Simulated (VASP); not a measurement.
# Si (Fd-3m) in VASP: single point with PBE

Aim: the single point of Si with PBE.

Everything below comes from runs of VASP 6.6.1. Logs are shortened: lines on timing, memory, paths and dates and some standing lists are left out, and cuts for length are marked.

### 1 The cell of the first run

Symmetry: Fd-3m, No. 227, cubic system. The conventional cell has a = 5.431 Å, b = 5.431 Å, c = 5.431 Å, α = 90.00°, β = 90.00°, γ = 90.00°. Si (site symmetry -43m) has 4 Si at 2.35 Å within 3.1 Å.

### 2 Single point, PBE

INCAR reads:

```
SYSTEM = Si
  ALGO = Normal
  EDIFF = 1E-7
  ENCUT = 520
  GGA = PE
  ISIF = 2
  ISMEAR = 0
  LASPH = .True.
  LCHARG = .False.
  LREAL = .False.
  LUSENCCL = .False.
  LWAVE = .False.
  NBANDS = 11
  NELM = 80
  PREC = Accurate
  SIGMA = 0.01
```

KPOINTS reads:

```
k-points
0
Gamma
  6 6 6
  0 0 0
```

POSCAR reads:

```
Si
1.0
    0.0000000000      2.7155000000      2.7155000000
    2.7155000000      0.0000000000      2.7155000000
    2.7155000000      2.7155000000      0.0000000000
Si
2
Direct
    0.0000000000      0.0000000000      0.0000000000
    0.2500000000      0.2500000000      0.2500000000
```

Potentials or basis: VASP PAW PBE potentials, release 64 (Si).

Command:

```
$ cat potpaw_PBE.64/Si/POTCAR > POTCAR
$ mpirun -np 1 vasp_std > vasp.out
```

OUTCAR:

```text
SYSTEM = Si
   EDIFF = 1E-7
   ENCUT = 520
   GGA = PE
   ISIF = 2
   ISMEAR = 0
   LASPH = .True.
   LREAL = .False.
   NELM = 80
   PREC = Accurate

 ion  position               nearest neighbor table
   1  0.000  0.000  0.000-   2 2.35   2 2.35   2 2.35   2 2.35
   2  0.250  0.250  0.250-   1 2.35   1 2.35   1 2.35   1 2.35

  LATTYP: Found a face centered cubic cell.
 ALAT       =     5.4310000000

  Lattice vectors:

 A1 = (   0.0000000000,   2.7155000000,   2.7155000000)
 A2 = (   2.7155000000,   0.0000000000,   2.7155000000)
 A3 = (   2.7155000000,   2.7155000000,   0.0000000000)

Analysis of symmetry for initial positions (statically):
=====================================================================
 Subroutine PRICEL returns:
 Original cell was already a primitive cell.

 Routine SETGRP: Setting up the symmetry group for a
 face centered cubic supercell.

 Subroutine GETGRP returns: Found 48 space group operations
 (whereof 24 operations were pure point group operations)
 out of a pool of 48 trial point group operations.

The static configuration has the point symmetry T_d .
 The point group associated with its full space group is O_h .

Analysis of symmetry for dynamics (positions and initial velocities):
=====================================================================
 Subroutine PRICEL returns:
 Original cell was already a primitive cell.

 Routine SETGRP: Setting up the symmetry group for a
 face centered cubic supercell.

 Subroutine GETGRP returns: Found 48 space group operations
 (whereof 24 operations were pure point group operations)
 out of a pool of 48 trial point group operations.

The dynamic configuration has the point symmetry T_d .
 The point group associated with its full space group is O_h .

 Subroutine INISYM returns: Found 48 space group operations
 (whereof 24 operations are pure point group operations),
 and found     1 'primitive' translations

----------------------------------------------------------------------------------------

                                     Primitive cell

  volume of cell :      40.0479

  direct lattice vectors                    reciprocal lattice vectors
     0.000000000  2.715500000  2.715500000    -0.184128153  0.184128153  0.184128153
     2.715500000  0.000000000  2.715500000     0.184128153 -0.184128153  0.184128153
     2.715500000  2.715500000  0.000000000     0.184128153  0.184128153 -0.184128153

  length of vectors
     3.840296929  3.840296929  3.840296929     0.318919316  0.318919316  0.318919316

[... 81 lines left out ...]
   PSTRESS=    0.0 pullay stress
   NELECT =       8.0000    total number of electrons
   NUPDOWN=      -1.0000    fix difference up-down
   EMIN   =  10.00;   EMAX   =-10.00  energy-range for DOS
   EFERMI =   0.00;   METHOD = LEGACY
   ISMEAR =     0;   SIGMA  =   0.01  broadening in eV -4-tet -1-fermi 0-gaus
   EFERMI_NEDOS =   21; number of points for ismear=-14 and -15
   IALGO  =     38    algorithm
   IMIX   =      4    mixing-type and parameters
     AMIX     =   0.40;   BMIX     =  1.00
     AMIX_MAG =   1.60;   BMIX_MAG =  1.00
  volume/ion in A,a.u.               =      20.02       135.13
  Fermi-wavevector in a.u.,A,eV,Ry     =   0.956999  1.808467 12.460868  0.915848
  Thomas-Fermi vector in A             =   2.085978
   LORBIT       =      0    0 simple, 1 ext, 2 COOP (PROOUT), +10 PAW based schemes
   GGA     = PE    functional components
   LHFCALC =     F    Hartree Fock is set to
   AEXX    =    0.0000 exact exchange contribution
   IVDW    =     0    specifies the selected vdW correction
   LEPSILON=     F    determine dielectric tensor
   LRPA    =     F    only Hartree local field effects (RPA)
 non-spin polarized calculation
 Gauss-broadening in eV      SIGMA  =   0.01
  energy-cutoff  :      520.00
  volume of cell :       40.05
 maximum number of plane-waves:      1090
 NGX is ok and might be reduce to    30
   NGX = 15   NGY = 15   NGZ = 15

 number of electron       8.0000000 magnetization

 Free energy of the ion-electron system (eV)
  ---------------------------------------------------
  ext. energy  EPLUGINS =         0.00000000
  ---------------------------------------------------
  free energy    TOTEN  =       -10.82100364 eV

  energy without entropy =      -10.82100364  energy(sigma->0) =      -10.82100364

 E-fermi :   5.9038     XC(G=0):  -9.4036

 val. band max:        5.8323226004   @ k =   0.0000   0.0000   0.0000
 cond. band min:       6.5401877111   @ k =   0.5000   0.5000   0.0000
 fundamental gap:      0.7078651107
 Fermi energy:         5.9038340301

 k-point     1 :       0.0000    0.0000    0.0000
  band No.  band energies     occupation
      1      -6.1255      2.00000
      2       5.8323      2.00000
      3       5.8323      2.00000
      4       5.8323      2.00000
      5       8.3946      0.00000
      6       8.3946      0.00000
      7       8.3946      0.00000
      8       9.2048      0.00000
      9      13.5481      0.00000
     10      13.5481      0.00000
     11      13.7913      0.00000
[... 197 lines left out ...]
 k-point    16 :      -0.3333    0.5000    0.1667
  band No.  band energies     occupation
      1      -1.8612      2.00000
      2      -1.8612      2.00000
      3       2.1894      2.00000
      4       2.1894      2.00000
      5       8.5793      0.00000
      6       8.5793      0.00000
      7      12.5950      0.00000
      8      12.5950      0.00000
      9      16.4060      0.00000
     10      16.4060      0.00000
     11      18.7888      0.00000

------------------------ aborting loop because EDIFF is reached ----------------------------------------

  FORCE on cell =-STRESS in cart. coord.  units (eV):
  Direction    XX          YY          ZZ          XY          YZ          ZX
  --------------------------------------------------------------------------------------
  -------------------------------------------------------------------------------------
  Total        0.4995716      0.4995716      0.4995716     -0.0000000     -0.0000000     -0.0000000
  in kB       19.9861379     19.9861379     19.9861379     -0.0000000     -0.0000000     -0.0000000
  external PRESSURE =      19.9861379 kB  Pullay stress =       0.0000000 kB

 VOLUME and BASIS-vectors are now :
 -----------------------------------------------------------------------------
  energy-cutoff  :      520.00
  volume of cell :       40.05
      direct lattice vectors                 reciprocal lattice vectors
     0.000000000  2.715500000  2.715500000    -0.184128153  0.184128153  0.184128153
     2.715500000  0.000000000  2.715500000     0.184128153 -0.184128153  0.184128153
     2.715500000  2.715500000  0.000000000     0.184128153  0.184128153 -0.184128153

 POSITION                                       TOTAL-FORCE (eV/Angst)
 -----------------------------------------------------------------------------------
      0.00000      0.00000      0.00000         0.000000      0.000000      0.000000
      1.35775      1.35775      1.35775        -0.000000     -0.000000     -0.000000
 -----------------------------------------------------------------------------------
    total drift:                               -0.000000     -0.000000     -0.000000

  FREE ENERGIE OF THE ION-ELECTRON SYSTEM (eV)
  ---------------------------------------------------
  free  energy   TOTEN  =       -10.8210036378 eV

  energy  without entropy=      -10.8210036378  energy(sigma->0) =      -10.82100364
```

OSZICAR:

```text
N       E                     dE             d eps       ncg     rms          rms(c)
DAV:   1     0.504876513872E+01    0.50488E+01   -0.31293E+03   352   0.562E+02
DAV:   2    -0.105516837620E+02   -0.15600E+02   -0.14944E+02   464   0.827E+01
DAV:   3    -0.110015708933E+02   -0.44989E+00   -0.44888E+00   446   0.117E+01
DAV:   4    -0.110050281342E+02   -0.34572E-02   -0.34568E-02   435   0.131E+00
DAV:   5    -0.110050638187E+02   -0.35685E-04   -0.35684E-04   437   0.123E-01    0.490E+00
DAV:   6    -0.108776171874E+02    0.12745E+00   -0.71848E-02   385   0.111E+00    0.299E+00
DAV:   7    -0.108194201365E+02    0.58197E-01   -0.13891E-01   394   0.166E+00    0.186E-01
DAV:   8    -0.108207600725E+02   -0.13399E-02   -0.61200E-03   400   0.423E-01    0.817E-02
DAV:   9    -0.108209766390E+02   -0.21657E-03   -0.20526E-04   439   0.876E-02    0.598E-02
DAV:  10    -0.108210027483E+02   -0.26109E-04   -0.22211E-05   402   0.273E-02    0.553E-03
DAV:  11    -0.108210034559E+02   -0.70755E-06   -0.22120E-06   453   0.775E-03    0.332E-03
DAV:  12    -0.108210035857E+02   -0.12983E-06   -0.45267E-07   388   0.421E-03    0.211E-03
DAV:  13    -0.108210036378E+02   -0.52065E-07   -0.44356E-09   254   0.461E-04
   1 F= -.10821004E+02 E0= -.10821004E+02  d E =-.483911E-26
```

stdout:

```text
Offloading initialized ...    1 GPUs detected
 POSCAR found type information on POSCAR Si
 POSCAR found :  1 types and       2 ions
 scaLAPACK will be used selectively (only on CPU)
 LDA part: xc-table for (Slater+PW92), standard interpolation
 POSCAR, INCAR and KPOINTS ok, starting setup
 FFT: planning ... GRIDC
 FFT: planning ... GRID_SOFT
 FFT: planning ... GRID
 WAVECAR not read
 entering main loop
```

It took 20 s on 1 × NVIDIA H100 80GB with 1 thread of AMD EPYC 7R13 (Zen 3), shared host; peak memory 1.2 GiB.

What came out:

* Free energy: -10.8210 eV
* Pressure: 2.0 GPa
* Band gap on the k mesh: 0.71 eV, indirect (least direct gap 2.56 eV)

Levels at points of the mesh, in eV from the valence-band top:
```
           k point  band 2  band 3  band 4  band 5  band 6  band 7
(0.00, 0.00, 0.00)    0.00    0.00    0.00    2.56    2.56    2.56
(0.50, 0.00, 0.00)   -6.97   -1.20   -1.20    1.54    3.34    3.34
(0.50, 0.50, 0.00)   -7.81   -2.85   -2.85    0.71    0.71   10.11
```
